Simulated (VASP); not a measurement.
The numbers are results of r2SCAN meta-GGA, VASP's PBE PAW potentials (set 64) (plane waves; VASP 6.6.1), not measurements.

The input files of a VASP run:

**POSCAR**
```
BP
3.204590
  0.0000000000   0.7071068807   0.7071068807
  0.7071068807   0.0000000000   0.7071068807
  0.7071068807   0.7071068807   0.0000000000
B P
1 1
Cart
  0.0000000000   0.0624104800  -0.0000000000
  0.3535534403   0.3535534403   0.3535534403
```

**KPOINTS**
```
Automatic mesh
0
Gamma
10 10 10
0 0 0
```

### INCAR
```
# general
SYSTEM  = BP
PREC    = Accurate
ENCUT   = 600   # plane-wave cut-off (eV)
LREAL   = .False.   # projection in real space or not
LASPH   = .True.   # aspherical one-centre terms

# electronic loop
EDIFF   = 1E-7   # SCF stop (eV)
NELM    = 100
ALGO    = Normal
LMIXTAU = .True.

# smearing
ISMEAR  = 0   # Gaussian
SIGMA   = 0.05   # width (eV)

# functional
METAGGA = R2SCAN

# ions
ISIF    = 2   # forces and stress, cell fixed

# output
LWAVE   = .False.
LCHARG  = .False.
```

POTCAR, in this order: B P (PBE.64 set). Program: vasp_std.

What VASP printed:

**OSZICAR**
```
       N       E                     dE             d eps       ncg     rms          rms(c)
DAV:   1     0.652413486201E+01    0.65241E+01   -0.43403E+03  2736   0.100E+03
DAV:   2    -0.185417095598E+02   -0.25066E+02   -0.24330E+02  4112   0.120E+02
DAV:   3    -0.188273365760E+02   -0.28563E+00   -0.28563E+00  3280   0.168E+01
DAV:   4    -0.188279748252E+02   -0.63825E-03   -0.63825E-03  4312   0.818E-01
DAV:   5    -0.188279752550E+02   -0.42981E-06   -0.43027E-06  3368   0.161E-02    0.814E+00
DAV:   6    -0.168963360383E+02    0.19316E+01   -0.14076E+00  4120   0.838E+00    0.496E+00
DAV:   7    -0.167602067960E+02    0.13613E+00   -0.45515E-01  2912   0.486E+00    0.132E+00
DAV:   8    -0.168060219740E+02   -0.45815E-01   -0.22574E-01  3008   0.465E+00    0.564E-01
DAV:   9    -0.169026445037E+02   -0.96623E-01   -0.17626E-02  3512   0.130E+00    0.317E-01
DAV:  10    -0.169118128549E+02   -0.91684E-02   -0.14663E-03  3544   0.408E-01    0.257E-01
DAV:  11    -0.169265903291E+02   -0.14777E-01   -0.62183E-03  2736   0.946E-01    0.416E-02
DAV:  12    -0.169276757528E+02   -0.10854E-02   -0.21577E-03  3704   0.516E-01    0.463E-02
DAV:  13    -0.169279248899E+02   -0.24914E-03   -0.50165E-05  2840   0.872E-02    0.272E-02
DAV:  14    -0.169280365485E+02   -0.11166E-03   -0.71487E-05  2952   0.999E-02    0.568E-03
DAV:  15    -0.169280493467E+02   -0.12798E-04   -0.16315E-05  3352   0.547E-02    0.399E-03
DAV:  16    -0.169280503580E+02   -0.10113E-05   -0.52033E-07  3272   0.796E-03    0.241E-03
DAV:  17    -0.169280501726E+02    0.18542E-06   -0.25235E-08  1864   0.189E-03    0.184E-03
DAV:  18    -0.169280504992E+02   -0.32663E-06   -0.11078E-07  2568   0.419E-03    0.288E-04
DAV:  19    -0.169280503958E+02    0.10343E-06   -0.37117E-08  1432   0.214E-03    0.393E-04
DAV:  20    -0.169280504065E+02   -0.10763E-07   -0.19013E-09  1408   0.499E-04
   1 F= -.16928050E+02 E0= -.16927986E+02  d E =-.128308E-03
```

**OUTCAR**
```
------------------------ aborting loop because EDIFF is reached ----------------------------------------
  FORCE on cell =-STRESS in cart. coord.  units (eV):
  Direction    XX          YY          ZZ          XY          YZ          ZX
  --------------------------------------------------------------------------------------
  Total        0.7423761      0.0598576      0.7423761      0.0000000      0.0000000      1.4783391
  in kB       51.1130722      4.1212328     51.1130722      0.0000000      0.0000000    101.7845952
  external PRESSURE =      35.4491257 kB  Pullay stress =       0.0000000 kB
  volume of cell :       23.27
      direct lattice vectors                 reciprocal lattice vectors
     0.000000000  2.265987639  2.265987639    -0.220654337  0.220654337  0.220654337
     2.265987639  0.000000000  2.265987639     0.220654337 -0.220654337  0.220654337
     2.265987639  2.265987639  0.000000000     0.220654337  0.220654337 -0.220654337
 POSITION                                       TOTAL-FORCE (eV/Angst)
 -----------------------------------------------------------------------------------
      2.26599      0.20000      2.26599         0.000000     -3.730404      0.000000
      1.13299      1.13299      1.13299         0.000000      3.730404      0.000000
 -----------------------------------------------------------------------------------
    total drift:                                0.000000      0.000024      0.000000
  FREE ENERGIE OF THE ION-ELECTRON SYSTEM (eV)
  ---------------------------------------------------
  free  energy   TOTEN  =       -16.9280504065 eV

  energy  without entropy=      -16.9279220989  energy(sigma->0) =      -16.92798625
```
(Selected blocks of OUTCAR.)

The compound is BP in the zinc blende structure. This cell was strained or had an atom moved on purpose.
